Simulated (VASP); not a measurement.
Level of theory: PBE GGA, VASP's PBE PAW potentials (set 64) (plane waves; VASP).

VASP ran on this input.

File POSCAR:
```
NbN
1.0
  0.0000000000   2.2092268224   2.2092268224
  2.2092268224   0.0000000000   2.2092268224
  2.2092268224   2.2092268224   0.0000000000
Nb N
1 1
Cart
  0.0000000000   0.0000000000   0.0000000000
  2.2092268224   2.2092268224   2.3592268223
```

### KPOINTS
```
kpoints
0
G
 14 14 14
0 0 0
```

INCAR:
```
SYSTEM = NbN
PREC = Accurate; ENCUT = 600; LREAL = .False.
LASPH = .True.
EDIFF = 1E-7; NELM = 100; ALGO = Normal
LMAXMIX = 4
ISMEAR = 1; SIGMA = 0.1
GGA = PE
ISIF = 2
LWAVE = .False.; LCHARG = .False.
```

POTCAR, in this order: Nb_sv N (PBE.64 set). Program: vasp_std.

Q: What will the output report for the number of irreducible k-points (NKPTS), number of bands (NBANDS), largest plane-wave count, number of space-group operations, FFT grid (NGX, NGY, NGZ)?

A: 
The number of irreducible k-points (NKPTS) is 244 and the number of bands (NBANDS) is 13. The largest plane-wave count comes out as 736, the number of space-group operations is 8 and the FFT grid (NGX, NGY, NGZ) comes out as 28 × 28 × 28.

The compound is NbN in the rock salt structure, the cubic δ form, which competes with hexagonal ones. This cell was strained or had an atom moved on purpose.
